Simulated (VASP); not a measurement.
**BiAs: the band gap up a ladder of functionals**

Wanted: bands and gap of BiAs from one functional after another. The levels: PBE, LDA, PBEsol, r2SCAN, TB-mBJ, HSE06, SCAN, LAK, r2SCAN0, PBE0, HSEsol, PBE + SOC and r2SCAN + SOC. The cell is invented: it takes the structure of a Materials Project entry for AlAs (space group 186 there), with some of its atoms replaced by other elements, volume scaled by an estimate. It may not be a known or stable phase. LASPH is on for some levels and off for others; the table marks which.

Main program and level: VASP 6.6.1; PBE; plane waves and PAW (Bi_d, As), in the first sound run; inputs show where later runs differ.

### 1. The structure

Before any relaxation, the start is as follows. Symmetry: P6_3mc, No. 186, hexagonal system. The conventional cell has a = 4.411 Å, b = 4.411 Å, c = 7.250 Å, α = 90.00°, β = 90.00°, γ = 120.00°. Nearest to Bi lie 4 As at 2.70 to 2.72 Å. As has 4 Bi at 2.70 to 2.72 Å nearest. It derives from AlAs. it takes the structure of a Materials Project entry for AlAs (space group 186 there), with some of its atoms replaced by other elements, volume scaled by an estimate. Farther neighbours are not listed.

As a file:

```xyz
4
Lattice="4.4115 0.0000 0.0000 -2.2057 3.8205 0.0000 0.0000 0.0000 7.2501" Properties=species:S:1:pos:R:3 pbc="T T T"
Bi    0.0000    2.5470    0.0050
Bi    2.2057    1.2735    3.6300
As    0.0000    2.5470    2.7211
As    2.2057    1.2735    6.3462
```

### 2. Rough relaxation of the start cell

The start is only an estimate, so a cheap relaxation brings it near a minimum before any careful run. PBE, the usual starting point, adds the gradient of the density.

INCAR

```
SYSTEM = BiAs
PREC = Normal
ENCUT = 400
EDIFF = 1E-05
NELM = 60
ISMEAR = -1
SIGMA = 0.05
LREAL = .FALSE.
ALGO = Fast
GGA = PE
NBANDS = 26
LORBIT = 11
LWAVE = .FALSE.
LCHARG = .FALSE.
KPAR = 4
IBRION = 2
NSW = 40
ISIF = 3
EDIFFG = -0.04
```

POSCAR

```
BiAs
1.0
    4.4114810000      0.0000000000      0.0000000000
   -2.2057410000      3.8204550000      0.0000000000
    0.0000000000      0.0000000000      7.2501270000
Bi As
2 2
Direct
    0.3333333300      0.6666666700      0.0006830000
    0.6666666700      0.3333333300      0.5006830000
    0.3333333300      0.6666666700      0.3753170000
    0.6666666700      0.3333333300      0.8753170000
```

KPOINTS

```
Automatic mesh
0
Gamma
4 4 3
0 0 0
```

The projector-augmented-wave data sets are Bi_d and As (PBE family, release 64).

Started as:

```sh
$ mpirun -np 4 vasp_std
```

Numbers of over 12 decimals in the logs are rounded to 6 here.

The log of the run:

```text
[banner, memory and clock lines left out]
running    4 mpi-ranks, on    1 nodes
 distrk:  each k-point on    1 cores,    4 groups
 distr:  one band on    1 cores,    1 groups

 POSCAR found type information on POSCAR BiAs
 POSCAR found :  2 types and       4 ions
 LDA part: xc-table for (Slater+PW92), standard interpolation
 POSCAR, INCAR and KPOINTS ok, starting setup
 FFT: planning ... GRIDC
 FFT: planning ... GRID_SOFT
 FFT: planning ... GRID
 WAVECAR not read
 entering main loop
       N       E                     dE             d eps       ncg     rms          rms(c)
DAV:   1     0.353555766643E+03    0.35356E+03   -0.17513E+04   424   0.135E+03
DAV:   2     0.224953178298E+02   -0.33106E+03   -0.32573E+03   422   0.379E+02
DAV:   3    -0.147758626306E+02   -0.37271E+02   -0.36800E+02   548   0.144E+02
DAV:   4    -0.161074867521E+02   -0.13316E+01   -0.13288E+01   456   0.298E+01
DAV:   5    -0.161629437408E+02   -0.55457E-01   -0.55447E-01   594   0.578E+00    0.417E+00
RMM:   6    -0.157601823462E+02    0.40276E+00   -0.58445E-01   427   0.343E+00    0.235E+00
RMM:   7    -0.157383672449E+02    0.21815E-01   -0.25540E-01   435   0.205E+00    0.104E+00
RMM:   8    -0.157345175865E+02    0.38497E-02   -0.29910E-02   455   0.138E+00    0.123E-01
RMM:   9    -0.157348980460E+02   -0.38046E-03   -0.14730E-02   470   0.748E-01    0.676E-02
RMM:  10    -0.157350555424E+02   -0.15750E-03   -0.26415E-03   511   0.366E-01    0.526E-02
RMM:  11    -0.157350917834E+02   -0.36241E-04   -0.66169E-04   536   0.154E-01    0.163E-02
RMM:  12    -0.157351053246E+02   -0.13541E-04   -0.95870E-05   437   0.770E-02    0.931E-03
RMM:  13    -0.157351020205E+02    0.33041E-05   -0.23765E-05   298   0.335E-02
   1 F= -.15735102E+02 E0= -.15728875E+02  d E =-.157351E+02
 curvature:   0.00 expect dE= 0.000E+00 dE for cont linesearch  0.000E+00
 trial: gam= 0.00000 g(F)=  0.122E-01 g(S)=  0.334E+01 ort = 0.000E+00 (trialstep = 0.100E+01)
 search vector abs. value=  0.335E+01
 bond charge predicted
       N       E                     dE             d eps       ncg     rms          rms(c)
DAV:   1    -0.492029524100E+02   -0.33468E+02   -0.14407E+03   508   0.635E+02    0.280E+01
RMM:   2    -0.241327389860E+02    0.25070E+02   -0.65898E+01   464   0.917E+01    0.144E+01
RMM:   3    -0.161339981410E+02    0.79987E+01   -0.47808E+01   416   0.760E+01    0.277E+00
RMM:   4    -0.163536352759E+02   -0.21964E+00   -0.46685E+00   488   0.180E+01    0.143E+00
RMM:   5    -0.163458216802E+02    0.78136E-02   -0.75737E-01   526   0.811E+00    0.761E-01
RMM:   6    -0.163454589503E+02    0.36273E-03   -0.19070E-01   453   0.452E+00    0.513E-01
RMM:   7    -0.163364239114E+02    0.90350E-02   -0.10089E-01   502   0.352E+00    0.133E-01
RMM:   8    -0.163385212173E+02   -0.20973E-02   -0.21412E-02   547   0.129E+00    0.984E-02
RMM:   9    -0.163390333042E+02   -0.51209E-03   -0.42217E-03   421   0.687E-01    0.456E-02
RMM:  10    -0.163391177091E+02   -0.84405E-04   -0.17497E-03   489   0.427E-01    0.413E-02
RMM:  11    -0.163391977670E+02   -0.80058E-04   -0.11915E-03   522   0.281E-01    0.178E-02
RMM:  12    -0.163392071349E+02   -0.93679E-05   -0.13901E-04   420   0.941E-02    0.116E-02
RMM:  13    -0.163392090485E+02   -0.19137E-05   -0.18971E-05   265   0.370E-02
   2 F= -.16339209E+02 E0= -.16338867E+02  d E =-.604107E+00
[... from here on, the cycles between the ionic steps are left out ...]
   3 F= -.16634333E+02 E0= -.16633407E+02  d E =-.899231E+00
   4 F= -.16634081E+02 E0= -.16633122E+02  d E =-.898979E+00
   5 F= -.16635819E+02 E0= -.16634964E+02  d E =-.173854E-02
   6 F= -.16635991E+02 E0= -.16635161E+02  d E =-.191081E-02
   7 F= -.16637130E+02 E0= -.16636398E+02  d E =-.113891E-02
   8 F= -.16637310E+02 E0= -.16636661E+02  d E =-.131894E-02
   9 F= -.16638209E+02 E0= -.16637605E+02  d E =-.898959E-03
  10 F= -.16640987E+02 E0= -.16640507E+02  d E =-.367680E-02
  11 F= -.16646759E+02 E0= -.16646472E+02  d E =-.944866E-02
  12 F= -.16659203E+02 E0= -.16659096E+02  d E =-.218928E-01
  13 F= -.16676143E+02 E0= -.16675583E+02  d E =-.388332E-01
  14 F= -.16672841E+02 E0= -.16672535E+02  d E =-.355311E-01
  15 F= -.16674726E+02 E0= -.16674321E+02  d E =-.374158E-01
  16 F= -.16675253E+02 E0= -.16674836E+02  d E =-.527033E-03
  17 F= -.16676799E+02 E0= -.16676342E+02  d E =-.207297E-02
  18 F= -.16679711E+02 E0= -.16679168E+02  d E =-.498479E-02
  19 F= -.16684432E+02 E0= -.16683689E+02  d E =-.970634E-02
  20 F= -.16687715E+02 E0= -.16686474E+02  d E =-.129884E-01
  21 F= -.16695833E+02 E0= -.16694482E+02  d E =-.811899E-02
  22 F= -.16716886E+02 E0= -.16715186E+02  d E =-.291719E-01
  23 F= -.16740701E+02 E0= -.16738352E+02  d E =-.529863E-01
  24 F= -.16741719E+02 E0= -.16739188E+02  d E =-.540046E-01
  25 F= -.16757591E+02 E0= -.16755264E+02  d E =-.158721E-01
 trial-energy change:   -0.015872  1 .order   -0.015873   -0.018728   -0.013018
 step:   0.8262(harm=  0.8262)  dis= 0.01929  next Energy=   -16.772431 (dE=-0.307E-01)
 bond charge predicted
       N       E                     dE             d eps       ncg     rms          rms(c)
DAV:   1    -0.168591046954E+02   -0.10152E+00   -0.57813E+00   600   0.184E+01    0.147E+00
RMM:   2    -0.167927243798E+02    0.66380E-01   -0.15793E-01   441   0.376E+00    0.711E-01
RMM:   3    -0.167701616342E+02    0.22563E-01   -0.76042E-02   420   0.248E+00    0.158E-01
RMM:   4    -0.167715284519E+02   -0.13668E-02   -0.20967E-02   532   0.114E+00    0.589E-02
RMM:   5    -0.167719747572E+02   -0.44631E-03   -0.45069E-03   590   0.526E-01    0.406E-02
RMM:   6    -0.167720024011E+02   -0.27644E-04   -0.28693E-04   519   0.157E-01    0.154E-02
RMM:   7    -0.167720140621E+02   -0.11661E-04   -0.13383E-04   464   0.814E-02    0.477E-03
RMM:   8    -0.167720157743E+02   -0.17122E-05   -0.25451E-05   289   0.384E-02
  26 F= -.16772016E+02 E0= -.16770144E+02  d E =-.302967E-01
 curvature:  -0.47 expect dE=-0.432E-04 dE for cont linesearch -0.207E-04
 trial: gam= 0.00000 g(F)=  0.905E-04 g(S)=  0.493E-06 ort =-0.193E-02 (trialstep = 0.367E+00)
 search vector abs. value=  0.910E-04
 reached required accuracy - stopping structural energy minimisation
```

Wall time 53 s (4 MPI ranks of AMD EPYC 7R43, shared host); peak memory 0.5 GiB; 3.5 min of CPU time.

Lines that name or quote the potential files are left out of all logs, and their timing lines are given in words.

From OUTCAR (step 2):

```text
ion  position               nearest neighbor table
   1  0.333  0.667  0.001-   4 2.70   4 2.70   4 2.70   3 2.72
   2  0.667  0.333  0.501-   3 2.70   3 2.70   3 2.70   4 2.72
   3  0.333  0.667  0.375-   2 2.70   2 2.70   2 2.70   1 2.72
   4  0.667  0.333  0.875-   1 2.70   1 2.70   1 2.70   2 2.72

  LATTYP: Found a hexagonal cell.
 ALAT       =     4.4114810000
 C/A-ratio  =     1.6434678059

 Subroutine GETGRP returns: Found 12 space group operations
 (whereof  6 operations were pure point group operations)

The static configuration has the point symmetry C_3v.
 The point group associated with its full space group is C_6v.

 Found      8 irreducible k-points:

   k-points           NKPTS =      8   k-points in BZ     NKDIM =      8   number of bands    NBANDS=     26

   dimension x,y,z NGX =    24 NGY =   24 NGZ =   36
   dimension x,y,z NGXF=    48 NGYF=   48 NGZF=   72

   ENCUT  =  400.0 eV  29.40 Ry    5.42 a.u.   7.19  7.19 11.82*2*pi/ulx,y,z

   NELECT =      40.0000    total number of electrons

 k-points in reciprocal lattice and weights: Automatic mesh
   0.00000000  0.00000000  0.00000000       0.021
   0.25000000  0.00000000  0.00000000       0.125
   0.50000000  0.00000000  0.00000000       0.062
   0.25000000  0.25000000  0.00000000       0.125
   0.00000000  0.00000000  0.33333333       0.042
   0.25000000  0.00000000  0.33333333       0.250
   0.50000000  0.00000000  0.33333333       0.125
   0.25000000  0.25000000  0.33333333       0.250

 average (electrostatic) potential at core
       1-107.1589       2-107.1589       3 -50.5872       4 -50.5872

 E-fermi :   4.3062

 k-point     1 :       0.0000    0.0000    0.0000
  band No.  band energies     occupation
    ...
     16       0.7719      2.00000
     17       0.7719      2.00000
     18       2.4161      2.00000
     19       2.4708      2.00000
     20       2.4708      2.00000
     21       4.4070      0.23504
     22       4.4070      0.23503
     23       6.4908      0.00000
     24       6.4908      0.00000
     25       7.2216      0.00000
    ...

 k-point     2 :       0.2500    0.0000    0.0000
  band No.  band energies     occupation
    ...
     16       0.3428      2.00000
     17       1.4604      2.00000
     18       1.8114      2.00000
     19       2.0857      2.00000
     20       3.1143      2.00000
     21       4.6511      0.00202
     22       5.4361      0.00000
     23       6.6071      0.00000
     24       7.4641      0.00000
     25       7.5668      0.00000
    ...

 k-point     3 :       0.5000    0.0000    0.0000
  band No.  band energies     occupation
    ...
     16       0.0217      2.00000
     17       0.9119      2.00000
     18       1.7832      2.00000
     19       1.7885      2.00000
     20       3.4163      2.00000
     21       5.9052      0.00000
     22       6.4908      0.00000
     23       7.4146      0.00000
     24       7.8472      0.00000
     25       8.8897      0.00000
    ...

  Total       -0.0040630     -0.0040630     -0.0028087      0.0000000      0.0000000     -0.0000000
  in kB       -0.0462380     -0.0462380     -0.0319636      0.0000000      0.0000000     -0.0000000
  external PRESSURE =      -0.0414799 kB  Pullay stress =       0.0000000 kB

  energy-cutoff  :      400.00
  volume of cell :      140.79
      direct lattice vectors                 reciprocal lattice vectors
     5.061832802 -0.000000089 -0.000000000     0.197556903  0.114059544 -0.000000000
    -2.530917052  4.383676403 -0.000000000     0.000000004  0.228119030 -0.000000000
     0.000000000  0.000000000  6.344694001     0.000000000  0.000000000  0.157612014

 POSITION                                       TOTAL-FORCE (eV/Angst)
 -----------------------------------------------------------------------------------
     -0.00000      2.92245      6.14193         0.000000      0.000000      0.021659
      2.53092      1.46123      2.96958         0.000000      0.000000      0.021659
     -0.00000      2.92245      2.58837        -0.000000     -0.000000     -0.021659
      2.53092      1.46123      5.76071         0.000000     -0.000000     -0.021659
 -----------------------------------------------------------------------------------
    total drift:                               -0.000024      0.000014      0.021733

  FREE ENERGIE OF THE ION-ELECTRON SYSTEM (eV)
  ---------------------------------------------------
  free  energy   TOTEN  =       -16.7720157743 eV

  energy  without entropy=      -16.7682712995  energy(sigma->0) =      -16.77014354

 reached required accuracy - stopping structural energy minimisation

 total charge
# of ion       s       p       d       tot
------------------------------------------
    1        1.571   1.233   9.920  12.724
    2        1.571   1.233   9.920  12.724
    3        1.289   1.395   0.020   2.704
    4        1.289   1.395   0.020   2.704
--------------------------------------------------
tot          5.721   5.255  19.880  30.856

[... 3 further parts left out ...]
```

The gap is read on the k-mesh alone, so it is an upper bound where the band edges lie off the mesh. This relaxation is a rough one on cheap settings, only to bring the start near its minimum. After so large a change of volume the plane waves of the start cell no longer fit, so the final stress carries a basis-set error. The run keeps the 12 symmetry operations of its start, so it cannot find a distortion of lower symmetry.

Relaxation path (22 of 26):

| step | energy less that of the first step (eV) | largest force (eV/Å) | pressure (GPa) | volume (Å³) |
| --- | --- | --- | --- | --- |
| 1 | 0.0000 | 0.2510 | 12.60 | 122.19 |
| 2 | -0.6041 | 0.0081 | -4.04 | 169.79 |
| 3 | -0.8992 | 0.0606 | -0.03 | 149.23 |
| 5 | -0.9007 | 0.0269 | 0.17 | 148.64 |
| 6 | -0.9009 | 0.0549 | 0.16 | 148.63 |
| 7 | -0.9020 | 0.0683 | 0.01 | 149.40 |
| 8 | -0.9022 | 0.0900 | -0.18 | 150.15 |
| 9 | -0.9031 | 0.0869 | -0.23 | 150.24 |
| 11 | -0.9117 | 0.0762 | -0.43 | 151.06 |
| 12 | -0.9241 | 0.0940 | -0.74 | 152.03 |
| 13 | -0.9410 | 0.1889 | -1.51 | 153.50 |
| 14 | -0.9377 | 0.1669 | -1.23 | 153.06 |
| 15 | -0.9396 | 0.1729 | -1.34 | 153.26 |
| 16 | -0.9402 | 0.1679 | -1.36 | 153.25 |
| 18 | -0.9446 | 0.1828 | -1.43 | 153.14 |
| 19 | -0.9493 | 0.1955 | -1.52 | 152.97 |
| 20 | -0.9526 | 0.2271 | -1.70 | 152.56 |
| 21 | -0.9607 | 0.2238 | -1.68 | 151.83 |
| 22 | -0.9818 | 0.2356 | -1.35 | 149.65 |
| 24 | -1.0066 | 0.2965 | -0.41 | 143.19 |
| 25 | -1.0225 | 0.1876 | -0.39 | 142.46 |
| 26 | -1.0369 | 0.0217 | 0.00 | 140.79 |

| cell as run | before | after | change |
| --- | --- | --- | --- |
| a (Å) | 4.411 | 5.062 | +14.7 % |
| b (Å) | 4.411 | 5.062 | +14.7 % |
| c (Å) | 7.250 | 6.345 | -12.5 % |
| volume (Å³/atom) | 30.55 | 35.20 | +15.2 % |

The atoms that moved most (Å, as changes of fractional coordinates times the final cell):

| atom | dx | dy | dz | length |
| --- | --- | --- | --- | --- |
| Bi1 | 0.000 | 0.000 | -0.207 | 0.207 |
| As3 | 0.000 | 0.000 | 0.207 | 0.207 |
| As4 | 0.000 | 0.000 | 0.207 | 0.207 |
| Bi2 | 0.000 | 0.000 | -0.207 | 0.207 |

Final coordinates:

```cif
data_structure
_symmetry_space_group_name_H-M 'P 1'
_symmetry_Int_Tables_number 1
_cell_length_a 5.0618
_cell_length_b 5.0618
_cell_length_c 6.3447
_cell_angle_alpha 90.000
_cell_angle_beta 90.000
_cell_angle_gamma 120.000
_cell_volume 140.79
loop_
_atom_site_label
_atom_site_type_symbol
_atom_site_fract_x
_atom_site_fract_y
_atom_site_fract_z
_atom_site_occupancy
Bi1 Bi 0.33333 0.66667 0.96804 1
Bi2 Bi 0.66667 0.33333 0.46804 1
As3 As 0.33333 0.66667 0.40796 1
As4 As 0.66667 0.33333 0.90796 1
```

A gap read on the k-mesh alone can miss the band edges.

This step gave:

* electrons: 40
* bands: 26
* irreducible k-points: 8
* symmetry operations: 12
* free energy (TOTEN): -16.77 eV
* energy at zero smearing: -16.77 eV
* Fermi energy: 4.306 eV
* pressure: -0.004148 GPa
* metallic: no
* valence top at k: 0.25, 0.25, 0
* conduction bottom at k: 0, 0, 0
* least direct gap at k: 0.25, 0.25, 0
* SCF cycles over all ionic steps: 195
* gap on the k-mesh: 0.2593 eV
* least direct gap on the k-mesh: 0.7138 eV

It ends with a largest force of 0.022 eV/Å and a pressure of 0.00 GPa.

[end of part 1 of 8]

[Lines on the potential files, build, host, timing and source positions are cut from VASP's logs without a mark.]

[Logs are printed without paths, hosts, clocks, repeated set-up lines and the standing remarks that a program may print on its own settings, such as how far it seeks lower states.]

[Hosts, paths, dates, database ids (printed as entryN), source tags and the programs' standing remarks are cut or masked in the printed files.]

[A measured line is paired with the nearest computed mode of its activity, which favours agreement.]

[In band tables of VASP the shares of atoms and orbitals are scaled to a sum of 1 inside the atoms' spheres.]
